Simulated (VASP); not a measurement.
**NaCeSe$_{2}$ (space group R-3m): computed properties**

Computed with PBEsol GGA, VASP's PBE PAW potentials (set 64) (plane waves; VASP).

```json
{
  "space_group": "R-3m (166)",
  "cell": "a = b = 4.2227 Å, c = 20.5296 Å, α = β = 90.00°, γ = 120.00°",
  "volume_per_atom": "26.42 Å^3/atom",
  "band gap (over mesh and band path)": "none (metal, semimetal or under 0.01 eV)",
  "cell_moment": "1.00 μB",
  "density": "5.04 g/cm³"
}
```

CeNaSe2 is modelled in the trigonal space group R-3m, hexagonal axes (No. 166), Pearson symbol hR4. Conventional cell: a = 4.223 Å, b = 4.223 Å, c = 20.530 Å, α = 90.00°, β = 90.00°, γ = 120.00°. Na on 3b sees 6 Se at 3.031 Å (octahedral). Ce on 3a has 6 Se at 2.928 Å (octahedral). Se on 6c is surrounded by 3 Ce at 2.928 Å and 3 Na at 3.031 Å (octahedral). (Neighbours: up to the widest gap in distance over summed covalent radii, below 1.35, at either atom; cation-cation and far metal-metal contacts left out.)
(The calculation used a cell of 4 atoms; values per cell refer to that cell.)

The run has a spin-polarised start. Other spin orders were not tried in this run. No Hubbard U was used: semilocal functionals such as PBEsol describe the localised 4f electron of Ce³⁺ poorly and tend to leave a partly filled 4f band at the Fermi level, so the missing gap isn't evidence that the compound is a metal.

The structure comes from a computed database's NaCeSe2 entry (R-3m); how it stands against other phases isn't given here. It was relaxed first. Symmetry was kept, so distortions that lower it aren't found.
